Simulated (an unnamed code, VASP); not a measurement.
# TiTe2: VASP beside the unnamed code, part 2 of 2

One calculation is typed for both programs; each brings its own data sets. How far apart do they land? Of the first pair: The structure shown is the start of the unnamed-code relaxation below; VASP solves that cell, so the two are compared at the walk's first step.

VASP 6.6.1 and the unnamed code.

So far. Step 6 (VASP: single point, PBE, relaxed atoms in a fixed cell …): The run ends at a pressure of -0.25 GPa, with forces up to 0.011 eV/Å.

**7. Comparison**

What differs besides the data sets and the points named for the pairs above, as far as they apply: the data sets hold 44 valence electrons in the unnamed code (on its PAW soft_1 files) and 24 in VASP. Total energies have different zeros and are not compared.

The largest component of a force difference here is 11 meV/Å. Where the cell holds vacuum, a pressure given here is an average over it and none of the material.

**8. The unnamed code: relaxation, PBE**

The two programs are compared at the cell with which this relaxation starts, whose forces are those of its first step.

The structure compared here is the start of the unnamed-code relaxation; VASP solves that cell, so the two are compared at the walk's first step.

Contents of input.yaml:

```yaml
crystal:
  lattice:
    - [3.9416872993, 0.0, 0.0]
    - [-1.9708436496, 3.2510488906, 0.0]
    - [0.0, 0.0, 30.424]
  atoms:
    - { symbol: Ti, position: [0.0, 0.0, 0.328687878] }
    - { symbol: Te, position: [0.3364915243, 0.6729830486, 0.3848587851] }
    - { symbol: Te, position: [0.6635084757, 0.3270169514, 0.2725169709] }
  periodic: [true, true, false]
kpoints:
  mp_grid: { grid: [12, 12, 1] }
hamiltonian:
  xc: pbe
  pseudopotentials: { kind: paw, paw: { folder: soft_1 } }
scf:
  occupations: { method: methfessel_paxton, width: 0.2 }
output:
  forces: true
  stress: true
  eigenvalues: true
relax:
  adjacent_minimum: "off"
  f_tol: 0.001
  max_steps: 60
```

Command:

```sh
$ dft run input.yaml --threads 8 --pin off --max-ram 16384MiB --backend cpu --events-out ev --progress --plain --runs-dir out
```

Numbers of over 12 decimals in the logs are rounded to 6 here.

Output:

```text
[...]
Crystal: 3 atoms, lattice volume = 389.872 Å³
Basis set: ecut = 420 eV, 7693 PW (Γ), exchange–correlation on 54×54×432 points (8 copies of the dense FFT grid, shifted against one another)
Bands: 27, of which v1, the nominal top of the filled ones, is band 22 counted from 1 (21 counted from 0)
Symmetry: 4 space group operations
[...]
--- Relaxed structure (4 steps of the walk, 3 accepted, 0 SCFs on fresh bases) ---
  F+E_penalty+E_count = -16461.81073576 eV   max|allowed force component| = 5.192e-4 eV/Å
  cell:  # Å, volume = 389.8719 Å³
    - [3.9416872993, -3.0310852501486936e-11, 0.0]
    - [-1.970843649625, 3.251049, 0.0]
    - [0.0, 0.0, 30.424]
  atoms:
    - { symbol: Ti, position: [0.0, 0.0, 0.328688] }
    - { symbol: Te, position: [0.337220, 0.674440, 0.384590] }
    - { symbol: Te, position: [0.662780, 0.325560, 0.272786] }
[key lines of the parts left out:]
SCF converged after 5 iterations
Free energy (F): -16461.810736 eV
Fermi energy:    -4.922738 eV
P = ½ c Tr σ = -1.2569 N/m
```

It took 5.5 s on 8 threads of AMD EPYC 9B45 (Zen 5), shared host; peak memory 1.2 GiB.

**9. VASP: single point, PBE, start cell, pair 3**

The same cell, functional, mesh and smearing now go to VASP, with its own data sets.

Contents of INCAR:

```
SYSTEM = TiTe2
PREC = Accurate
ENCUT = 400
EDIFF = 1E-06
NELM = 120
ISMEAR = 1
SIGMA = 0.2
LREAL = .FALSE.
ALGO = Normal
GGA = PE
NBANDS = 18
LASPH = .TRUE.
LORBIT = 11
LWAVE = .FALSE.
LCHARG = .FALSE.
ISIF = 2
LDIPOL = .TRUE.
IDIPOL = 3
DIPOL = 0.5 0.5 0.329
LVHAR = .TRUE.
GGA_COMPAT = .FALSE.
NELMDL = -8
KPAR = 2
```

Contents of POSCAR:

```
TiTe2
1.0
    3.9416872993      0.0000000000      0.0000000000
   -1.9708436496      3.2510488906      0.0000000000
    0.0000000000      0.0000000000     30.4240000000
Ti Te
1 2
Direct
    0.0000000000      0.0000000000      0.3286878780
    0.3364915476      0.6729830952      0.3848587957
    0.6635084524      0.3270169048      0.2725169603
```

Contents of KPOINTS:

```
Automatic mesh
0
Gamma
12 12 1
0 0 0
```

The projector-augmented-wave data sets are Ti_sv and Te (PBE family, release 64).

Command:

```sh
$ mpirun -np 2 vasp_std
```

Output:

```text
[... set-up lines as in an earlier step ...]
 entering main loop
       N       E                     dE             d eps       ncg     rms          rms(c)
DAV:   1     0.136352115033E+03    0.13635E+03   -0.91020E+03  1916   0.788E+02
DAV:   2    -0.524550718856E+00   -0.13688E+03   -0.13461E+03  2080   0.210E+02
DAV:   3    -0.177819652407E+02   -0.17257E+02   -0.17185E+02  2878   0.661E+01
DAV:   4    -0.186770707564E+02   -0.89511E+00   -0.89158E+00  2158   0.150E+01
[...]
DAV:  26    -0.161433788542E+02   -0.34806E-05   -0.24616E-07  1292   0.298E-03    0.537E-04
DAV:  27    -0.161433808637E+02   -0.20095E-05   -0.57035E-08  1126   0.109E-03    0.902E-04
DAV:  28    -0.161433813203E+02   -0.45665E-06   -0.65354E-09   994   0.408E-04
   1 F= -.16143381E+02 E0= -.16144598E+02  d E =0.365040E-02
```

Parts of OUTCAR (step 9):

```text
  Total       -1.8036380     -0.5378467     -0.2564612     -0.0000000      0.0611433      0.0000000
  in kB       -7.4120439     -2.2102790     -1.0539265     -0.0000000      0.2512683      0.0000000
  external PRESSURE =      -3.5587498 kB  Pullay stress =       0.0000000 kB

 POSITION                                       TOTAL-FORCE (eV/Angst)
 -----------------------------------------------------------------------------------
      0.00000      0.00000     10.00000         0.000000      0.000000      0.000000
      0.00000      2.18790     11.70894         0.000000      0.018174     -0.052633
      1.97084      1.06315      8.29106        -0.000000     -0.018174      0.052633
 -----------------------------------------------------------------------------------
    total drift:                               -0.000000     -0.000000      0.000040

  FREE ENERGIE OF THE ION-ELECTRON SYSTEM (eV)
  ---------------------------------------------------
  free  energy   TOTEN  =       -16.1433813203 eV

  energy  without entropy=      -16.1470317172  energy(sigma->0) =      -16.14459812

[... 1 part as in an earlier step ...]

[... 2 further parts left out ...]
[key lines of the parts left out:]
E-fermi :  -2.5191
```

The run ends at a pressure of -0.36 GPa, with forces up to 0.056 eV/Å.

**10. Comparison**

What differs besides the data sets and the points named for the pairs above, as far as they apply: the data sets hold 44 valence electrons in the unnamed code (on its PAW soft_1 files) and 24 in VASP. Total energies have different zeros and are not compared.

Forces (eV/Å; atoms numbered as in POSCAR):

```csv
atom,"unnamed code x, y, z","VASP x, y, z"
Ti1,"0.000, 0.000, 0.000","0.000, 0.000, 0.000"
Te2,"0.000, 0.017, -0.063","0.000, 0.018, -0.053"
Te3,"0.000, -0.017, 0.063","0.000, -0.018, 0.053"
```

The forces differ by 5.1 meV/Å r.m.s., which is 19.4 % of the r.m.s. force of 0.026 eV/Å (both taken over all components). Where the cell holds vacuum, a pressure given here is an average over it and none of the material.

**11. Summary of results**

| Item | Value |
| --- | --- |
| r.m.s. force difference (single point, PBE, start cell, pair 1) | 5.1 meV/Å |
| r.m.s. force difference (single point, PBE, relaxed atoms in a fixed cell, pair 2) | 5.1 meV/Å |
| r.m.s. force difference (single point, PBE, start cell, pair 3) | 5.1 meV/Å |

In words: The r.m.s. force difference is 5.1 meV/Å (single point, PBE, relaxed atoms in a fixed cell, pair 2), within the 12 meV/Å picked in this series as the mark of a large difference. The data sets hold unlike numbers of valence electrons (44 in the unnamed code and 24 in VASP), so part of the differences may come from the potentials. 11 further pairs of this series are not shown here. Such differences can come from data sets, numerical settings and the points named under the comparisons, not from the functional's error against experiment.

[Lines on the potential files, build, host, timing and source positions are cut from VASP's logs without a mark.]

[Logs are printed without paths, hosts, clocks, repeated set-up lines and the standing remarks that a program may print on its own settings, such as how far it seeks lower states.]

[Hosts, paths, dates, database ids (printed as entryN), source tags and the programs' standing remarks are cut or masked in the printed files.]

[VASP runs that did not converge can be left out without a line of their own.]
